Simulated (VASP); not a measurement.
# Mo3Pt (Fm-3m) in VASP: a series of runs, part 2 of 2

VASP 6.6.1. The steps go on from the part before.

## (4) Single point, PBEsol

The input, INCAR:

```
SYSTEM = Mo3Pt
ALGO = Normal
EDIFF = 1E-6
ENCUT = 500
GGA = PS
GGA_COMPAT = .FALSE.
ISIF = 2
ISMEAR = 1
LASPH = .TRUE.
LCHARG = .TRUE.
LELF = .TRUE.
LREAL = .FALSE.
LVHAR = .TRUE.
LWAVE = .FALSE.
NBANDS = 34
NELM = 120
PREC = Accurate
SIGMA = 0.05
```

The input, KPOINTS:

```
k-points
0
G
  6 6 6
  0 0 0
```

The input, POSCAR:

```
Mo3Pt
1.0
    0.0000000000      3.1340433084      3.1340433084
    3.1340433084      0.0000000000      3.1340433084
    3.1340433084      3.1340433084      0.0000000000
Pt Mo
1 3
Direct
    0.0000000000      0.0000000000      0.0000000000
    0.5000000000      0.5000000000      0.5000000000
    0.2500000000      0.2500000000      0.2500000000
    0.7500000000      0.7500000000      0.7500000000
```

Potentials or basis: VASP PAW PBE potentials, release 64 (Pt, Mo_sv).

Started as:

```sh
> cat potpaw_PBE.64/Pt/POTCAR potpaw_PBE.64/Mo_sv/POTCAR > POTCAR
> mpirun -np 1 vasp_std > vasp.out
```

OUTCAR:

```text
SYSTEM = Mo3Pt
   EDIFF = 1E-6
   ENCUT = 500
   GGA = PS
   ISIF = 2
   ISMEAR = 1
   LASPH = .TRUE.
   LREAL = .FALSE.
   NELM = 120
   PREC = Accurate

 ion  position               nearest neighbor table
   1  0.000  0.000  0.000-   3 2.71   4 2.71   4 2.71   4 2.71   4 2.71   3 2.71   3 2.71   3 2.71
                             2 3.13   2 3.13   2 3.13   2 3.13   2 3.13   2 3.13
   2  0.500  0.500  0.500-   3 2.71   4 2.71   3 2.71   3 2.71   3 2.71   4 2.71   4 2.71   4 2.71
                             1 3.13   1 3.13   1 3.13   1 3.13   1 3.13   1 3.13
   3  0.250  0.250  0.250-   1 2.71   2 2.71   1 2.71   1 2.71   1 2.71   2 2.71   2 2.71   2 2.71
                             4 3.13   4 3.13   4 3.13   4 3.13   4 3.13   4 3.13
   4  0.750  0.750  0.750-   1 2.71   2 2.71   2 2.71   2 2.71   2 2.71   1 2.71   1 2.71   1 2.71
                             3 3.13   3 3.13   3 3.13   3 3.13   3 3.13   3 3.13

  LATTYP: Found a face centered cubic cell.
 ALAT       =     6.2680866168

  Lattice vectors:

 A1 = (   0.0000000000,   3.1340433084,   3.1340433084)
 A2 = (   3.1340433084,   0.0000000000,   3.1340433084)
 A3 = (   3.1340433084,   3.1340433084,   0.0000000000)

Analysis of symmetry for initial positions (statically):
=====================================================================
 Subroutine PRICEL returns:
 Original cell was already a primitive cell.

 Routine SETGRP: Setting up the symmetry group for a
 face centered cubic supercell.

 Subroutine GETGRP returns: Found 48 space group operations
 (whereof 48 operations were pure point group operations)
 out of a pool of 48 trial point group operations.

The static configuration has the point symmetry O_h .

Analysis of symmetry for dynamics (positions and initial velocities):
=====================================================================
 Subroutine PRICEL returns:
 Original cell was already a primitive cell.

[... 118 lines left out ...]
   EFERMI_NEDOS =   21; number of points for ismear=-14 and -15
   IALGO  =     38    algorithm
   IMIX   =      4    mixing-type and parameters
     AMIX     =   0.40;   BMIX     =  1.00
     AMIX_MAG =   1.60;   BMIX_MAG =  1.00
  volume/ion in A,a.u.               =      15.39       103.87
  Fermi-wavevector in a.u.,A,eV,Ry     =   1.547489  2.924331 32.582181  2.394723
  Thomas-Fermi vector in A             =   2.652575
   LORBIT       =      0    0 simple, 1 ext, 2 COOP (PROOUT), +10 PAW based schemes
   GGA     = PS    functional components
   LHFCALC =     F    Hartree Fock is set to
   AEXX    =    0.0000 exact exchange contribution
   IVDW    =     0    specifies the selected vdW correction
   LEPSILON=     F    determine dielectric tensor
   LRPA    =     F    only Hartree local field effects (RPA)
 non-spin polarized calculation
 Methfessel and Paxton  Order N= 1 SIGMA  =   0.05
  energy-cutoff  :      500.00
  volume of cell :       61.57
 maximum number of plane-waves:      1588
   NGX = 17   NGY = 17   NGZ = 17

 number of electron      52.0000012 magnetization

 Free energy of the ion-electron system (eV)
  ---------------------------------------------------
  ext. energy  EPLUGINS =         0.00000000
  ---------------------------------------------------
  free energy    TOTEN  =       -41.54652075 eV

  energy without entropy =      -41.54425797  energy(sigma->0) =      -41.54576649

 E-fermi :  12.3207     XC(G=0): -13.5901

 val. band max:       12.3102219158   @ k =  -0.3333   0.1667   0.0000
 cond. band min:      12.3263130751   @ k =   0.5000   0.1667   0.0000
 fundamental gap:      0.0160911592
 Fermi energy:        12.3206661619

 k-point     1 :       0.0000    0.0000    0.0000
  band No.  band energies     occupation
      1     -48.7789      2.00000
      2     -48.6127      2.00000
      3     -48.3895      2.00000
      4     -23.0159      2.00000
      5     -23.0159      2.00000
      6     -23.0159      2.00000
[... 581 lines left out ...]
     33      15.5744      0.00000
     34      15.5998      0.00000

------------------------ aborting loop because EDIFF is reached ----------------------------------------

  FORCE on cell =-STRESS in cart. coord.  units (eV):
  Direction    XX          YY          ZZ          XY          YZ          ZX
  --------------------------------------------------------------------------------------
  -------------------------------------------------------------------------------------
  Total        0.0710627      0.0710627      0.0710627      0.0000000      0.0000000     -0.0000000
  in kB        1.8493005      1.8493005      1.8493005      0.0000000      0.0000000     -0.0000000
  external PRESSURE =       1.8493005 kB  Pullay stress =       0.0000000 kB

 VOLUME and BASIS-vectors are now :
 -----------------------------------------------------------------------------
  energy-cutoff  :      500.00
  volume of cell :       61.57
      direct lattice vectors                 reciprocal lattice vectors
     0.000000000  3.134043308  3.134043308    -0.159538319  0.159538319  0.159538319
     3.134043308  0.000000000  3.134043308     0.159538319 -0.159538319  0.159538319
     3.134043308  3.134043308  0.000000000     0.159538319  0.159538319 -0.159538319

 POSITION                                       TOTAL-FORCE (eV/Angst)
 -----------------------------------------------------------------------------------
      0.00000      0.00000      0.00000         0.000000     -0.000000     -0.000000
      3.13404      3.13404      3.13404         0.000000     -0.000000     -0.000000
      1.56702      1.56702      1.56702        -0.000000     -0.000000     -0.000000
      4.70106      4.70106      4.70106         0.000000      0.000000      0.000000
 -----------------------------------------------------------------------------------
    total drift:                               -0.000000     -0.000000      0.000000

  FREE ENERGIE OF THE ION-ELECTRON SYSTEM (eV)
  ---------------------------------------------------
  free  energy   TOTEN  =       -41.5465207519 eV

  energy  without entropy=      -41.5442579746  energy(sigma->0) =      -41.54576649
```

stdout:

```text
POSCAR found type information on POSCAR PtMo
 POSCAR found :  2 types and       4 ions
 scaLAPACK will be used
 -----------------------------------------------------------------------------
|                                                                             |
|                                                                             |
|     You enforced a specific xc type in the INCAR file but a different       |
|     I HOPE YOU KNOW WHAT YOU ARE DOING!                                     |
|                                                                             |
 -----------------------------------------------------------------------------

 LDA part: xc-table for (Slater+PW92), standard interpolation
 POSCAR, INCAR and KPOINTS ok, starting setup
 FFT: planning ... GRIDC
 FFT: planning ... GRID_SOFT
 FFT: planning ... GRID
 WAVECAR not read
 entering main loop
```

Run time: 13 s. Hardware: 1 thread of Intel Xeon 6975P-C (Granite Rapids), shared host; peak memory 0.18 GiB.

Results:

| Quantity | Value |
| --- | --- |
| Free energy | -41.5465 eV |
| Pressure | 0.2 GPa |
| Band gap on the k mesh | zero (band 26 reaches 12.48 eV, above the bottom of band 27 at 12.21 eV) |

Levels at points of the mesh, in eV from the Fermi level:
| k point | band 22 | band 23 | band 24 | band 25 | band 26 | band 27 | band 28 | band 29 | band 30 | band 31 |
| --- | --- | --- | --- | --- | --- | --- | --- | --- | --- | --- |
| (0.00, 0.00, 0.00) | -1.73 | -1.73 | -1.73 | -0.54 | -0.54 | 2.08 | 2.08 | 2.51 | 2.51 | 3.21 |
| (0.50, 0.00, 0.00) | -2.85 | -2.80 | -2.80 | 0.16 | 0.16 | 0.97 | 0.97 | 1.79 | 1.79 | 1.83 |
| (0.50, 0.50, 0.00) | -1.78 | -1.19 | -0.78 | -0.78 | -0.06 | 0.88 | 0.95 | 1.13 | 1.13 | 1.62 |

Caveat: the PAW data sets were made with another functional, which shifts forces and pressure a little; spin-orbit coupling is left out, which moves the levels of the heavy elements.

## (5) Single point, PBEsol

The input, INCAR:

```
PREC = Accurate
ENCUT = 500
EDIFF = 1E-6
ISMEAR = 1
SIGMA = 0.05
LREAL = F
LASPH = T
NELM = 120
ALGO = Normal
ISIF = 2
LWAVE = F
LCHARG = F
GGA = PS
NBANDS = 34
GGA_COMPAT = F
```

The input, KPOINTS:

```
regular mesh
0
Gamma
  6 6 6
```

POSCAR is that of step 4.

Potentials or basis: VASP PAW PBE potentials, release 64 (Pt, Mo_sv).

Started as:

```sh
> cat potpaw_PBE.64/Pt/POTCAR potpaw_PBE.64/Mo_sv/POTCAR > POTCAR
> mpirun -np 1 vasp_std > vasp.out
```

OUTCAR:

```text
PREC = Accurate
   ENCUT = 500
   EDIFF = 1E-6
   ISMEAR = 1
   LREAL = F
   LASPH = T
   NELM = 120
   ISIF = 2
   GGA = PS

 ion  position               nearest neighbor table
   1  0.000  0.000  0.000-   3 2.71   4 2.71   4 2.71   4 2.71   4 2.71   3 2.71   3 2.71   3 2.71
                             2 3.13   2 3.13   2 3.13   2 3.13   2 3.13   2 3.13
   2  0.500  0.500  0.500-   3 2.71   4 2.71   3 2.71   3 2.71   3 2.71   4 2.71   4 2.71   4 2.71
                             1 3.13   1 3.13   1 3.13   1 3.13   1 3.13   1 3.13
   3  0.250  0.250  0.250-   1 2.71   2 2.71   1 2.71   1 2.71   1 2.71   2 2.71   2 2.71   2 2.71
                             4 3.13   4 3.13   4 3.13   4 3.13   4 3.13   4 3.13
   4  0.750  0.750  0.750-   1 2.71   2 2.71   2 2.71   2 2.71   2 2.71   1 2.71   1 2.71   1 2.71
                             3 3.13   3 3.13   3 3.13   3 3.13   3 3.13   3 3.13

  LATTYP: Found a face centered cubic cell.
 ALAT       =     6.2680866168

  Lattice vectors:

 A1 = (   0.0000000000,   3.1340433084,   3.1340433084)
 A2 = (   3.1340433084,   0.0000000000,   3.1340433084)
 A3 = (   3.1340433084,   3.1340433084,   0.0000000000)

Analysis of symmetry for initial positions (statically):
[... 171 lines left out ...]
 cond. band min:      12.3263130751   @ k =   0.5000   0.1667   0.0000
 fundamental gap:      0.0160911592
 Fermi energy:        12.3206661619

 k-point     1 :       0.0000    0.0000    0.0000
  band No.  band energies     occupation
      1     -48.7789      2.00000
      2     -48.6127      2.00000
      3     -48.3895      2.00000
      4     -23.0159      2.00000
      5     -23.0159      2.00000
      6     -23.0159      2.00000
[... 581 lines left out ...]
     33      15.5744      0.00000
     34      15.5998      0.00000

------------------------ aborting loop because EDIFF is reached ----------------------------------------

  FORCE on cell =-STRESS in cart. coord.  units (eV):
  Direction    XX          YY          ZZ          XY          YZ          ZX
  --------------------------------------------------------------------------------------
  -------------------------------------------------------------------------------------
  Total        0.0710627      0.0710627      0.0710627      0.0000000      0.0000000     -0.0000000
  in kB        1.8493005      1.8493005      1.8493005      0.0000000      0.0000000     -0.0000000
  external PRESSURE =       1.8493005 kB  Pullay stress =       0.0000000 kB

 VOLUME and BASIS-vectors are now :
 -----------------------------------------------------------------------------
  energy-cutoff  :      500.00
  volume of cell :       61.57
      direct lattice vectors                 reciprocal lattice vectors
     0.000000000  3.134043308  3.134043308    -0.159538319  0.159538319  0.159538319
     3.134043308  0.000000000  3.134043308     0.159538319 -0.159538319  0.159538319
     3.134043308  3.134043308  0.000000000     0.159538319  0.159538319 -0.159538319

 POSITION                                       TOTAL-FORCE (eV/Angst)
 -----------------------------------------------------------------------------------
      0.00000      0.00000      0.00000         0.000000     -0.000000     -0.000000
      3.13404      3.13404      3.13404         0.000000     -0.000000     -0.000000
      1.56702      1.56702      1.56702        -0.000000     -0.000000     -0.000000
      4.70106      4.70106      4.70106         0.000000      0.000000      0.000000
 -----------------------------------------------------------------------------------
    total drift:                               -0.000000     -0.000000      0.000000

  FREE ENERGIE OF THE ION-ELECTRON SYSTEM (eV)
  ---------------------------------------------------
  free  energy   TOTEN  =       -41.5465207519 eV

  energy  without entropy=      -41.5442579746  energy(sigma->0) =      -41.54576649
```

OSZICAR:

```text
N       E                     dE             d eps       ncg     rms          rms(c)
DAV:   1     0.553852765674E+03    0.55385E+03   -0.31101E+04  1120   0.153E+03
DAV:   2    -0.272492094050E+02   -0.58110E+03   -0.56653E+03  1222   0.475E+02
DAV:   3    -0.442137656201E+02   -0.16965E+02   -0.16464E+02  1278   0.799E+01
DAV:   4    -0.444420911132E+02   -0.22833E+00   -0.22718E+00  1214   0.868E+00
DAV:   5    -0.444449267771E+02   -0.28357E-02   -0.28344E-02  1222   0.944E-01    0.297E+01
DAV:   6    -0.420934765187E+02    0.23515E+01   -0.75822E+00  1134   0.179E+01    0.109E+01
DAV:   7    -0.419563687274E+02    0.13711E+00   -0.41495E+00  1192   0.135E+01    0.499E+00
DAV:   8    -0.415651891051E+02    0.39118E+00   -0.21338E+00  1208   0.811E+00    0.195E+00
DAV:   9    -0.415535291172E+02    0.11660E-01   -0.87198E-02  1246   0.196E+00    0.729E-01
DAV:  10    -0.415472998361E+02    0.62293E-02   -0.25547E-02  1212   0.135E+00    0.248E-01
DAV:  11    -0.415465446368E+02    0.75520E-03   -0.21714E-03  1208   0.395E-01    0.849E-02
DAV:  12    -0.415465210276E+02    0.23609E-04   -0.27117E-04  1320   0.101E-01    0.221E-02
DAV:  13    -0.415465205141E+02    0.51354E-06   -0.20061E-05  1070   0.333E-02    0.708E-03
DAV:  14    -0.415465207519E+02   -0.23786E-06   -0.75725E-07   656   0.657E-03
   1 F= -.41546521E+02 E0= -.41545766E+02  d E =-.226278E-02
```

stdout:

```text
POSCAR found type information on POSCAR PtMo
 POSCAR found :  2 types and       4 ions
 scaLAPACK will be used
 -----------------------------------------------------------------------------
|                                                                             |
|                                                                             |
|     You enforced a specific xc type in the INCAR file but a different       |
|     I HOPE YOU KNOW WHAT YOU ARE DOING!                                     |
|                                                                             |
 -----------------------------------------------------------------------------

 LDA part: xc-table for (Slater+PW92), standard interpolation
 POSCAR, INCAR and KPOINTS ok, starting setup
 FFT: planning ... GRIDC
 FFT: planning ... GRID_SOFT
 FFT: planning ... GRID
 WAVECAR not read
 entering main loop
```

Wall time 13 s (1 thread of Intel Xeon 6975P-C (Granite Rapids), shared host); peak memory 0.18 GiB.

What came out:

- Free energy: -41.5465 eV
- Pressure: 0.2 GPa
- Band gap on the k mesh: zero (band 26 reaches 12.48 eV, above the bottom of band 27 at 12.21 eV)

Levels at points of the mesh, in eV from the Fermi level:
```csv
k point,band 24,band 25,band 26,band 27,band 28,band 29
"(0.00, 0.00, 0.00)",-1.73,-0.54,-0.54,2.08,2.08,2.51
"(0.50, 0.00, 0.00)",-2.80,0.16,0.16,0.97,0.97,1.79
"(0.50, 0.50, 0.00)",-0.78,-0.78,-0.06,0.88,0.95,1.13
```

Caveat: the PAW data sets were made with another functional, which shifts forces and pressure a little; spin-orbit coupling is left out, which moves the levels of the heavy elements.

## (6) Single point, PBEsol

This run uses another cell than the first one, of 15.55 Å³/atom, 1.010 times its volume.

The input, INCAR:

```
ALGO = Normal ; EDIFF = 1E-6
ENCUT = 500 ; GGA = PS
GGA_COMPAT = F ; ISIF = 2
ISMEAR = 1 ; LASPH = T
LCHARG = F ; LREAL = F
LWAVE = F ; NBANDS = 34
NELM = 120 ; PREC = Accurate
SIGMA = 0.05
```

The input, KPOINTS:

```
k-points
0
Gamma
  6 6 6
```

The input, POSCAR:

```
Mo3Pt
1.0
    0.0000000000      3.1444554889      3.1444554889
    3.1444554889      0.0000000000      3.1444554889
    3.1444554889      3.1444554889      0.0000000000
Pt Mo
1 3
Direct
    0.0000000000      0.0000000000      0.0000000000
    0.5000000000      0.5000000000      0.5000000000
    0.2500000000      0.2500000000      0.2500000000
    0.7500000000      0.7500000000      0.7500000000
```

Potentials or basis: VASP PAW PBE potentials, release 64 (Pt, Mo_sv).

Started as:

```sh
> cat potpaw_PBE.64/Pt/POTCAR potpaw_PBE.64/Mo_sv/POTCAR > POTCAR
> mpirun -np 1 vasp_std > vasp.out
```

It took 13 s on 1 thread of Intel Xeon 6975P-C (Granite Rapids), shared host; peak memory 0.18 GiB.

Results (log left out):

| Property | Result |
| --- | --- |
| Free energy | -41.5422 eV |
| Pressure | -2.5 GPa |
| Band gap on the k mesh | zero (band 26 reaches 12.31 eV, above the bottom of band 27 at 12.04 eV) |

Levels at points of the mesh, in eV from the Fermi level:
| k point | band 23 | band 24 | band 25 | band 26 | band 27 | band 28 | band 29 | band 30 |
| --- | --- | --- | --- | --- | --- | --- | --- | --- |
| (0.00, 0.00, 0.00) | -1.70 | -1.70 | -0.53 | -0.53 | 2.06 | 2.06 | 2.47 | 2.47 |
| (0.50, 0.00, 0.00) | -2.76 | -2.76 | 0.16 | 0.16 | 0.96 | 0.96 | 1.78 | 1.78 |
| (0.50, 0.50, 0.00) | -1.17 | -0.76 | -0.76 | -0.07 | 0.87 | 0.94 | 1.11 | 1.11 |

Caveat: the PAW data sets were made with another functional, which shifts forces and pressure a little; spin-orbit coupling is left out, which moves the levels of the heavy elements.

## (7) Overview

| task | cell | gap on the mesh (eV) | pressure (GPa) |
| --- | --- | --- | --- |
| relaxation of cell and atoms | relaxed from a = 4.432 Å, angles 60.0°, 4 atoms | none | 0.2 |
| single point | a = 4.417 Å, angles 60.0°, 4 atoms | none | 3.0 |
| single point | a = 4.432 Å, angles 60.0°, 4 atoms | none | 0.2 |
| single point | a = 4.447 Å, angles 60.0°, 4 atoms | none | -2.5 |

Alike in all rows: level PBEsol; potentials or basis VASP PAW PBE potentials, release 64 (Pt, Mo_sv); no spin polarisation; k mesh 6 × 6 × 6; cutoff (eV) 500; smearing methfessel-paxton 0.05 eV.

Caveats: the PAW data sets were made with another functional, which shifts forces and pressure a little; spin-orbit coupling is left out, which moves the levels of the heavy elements; the relaxation stopped at its first step, so nothing moved (some runs).

Total energies depend on the potentials used, so only differences within one code and one set of settings carry meaning.
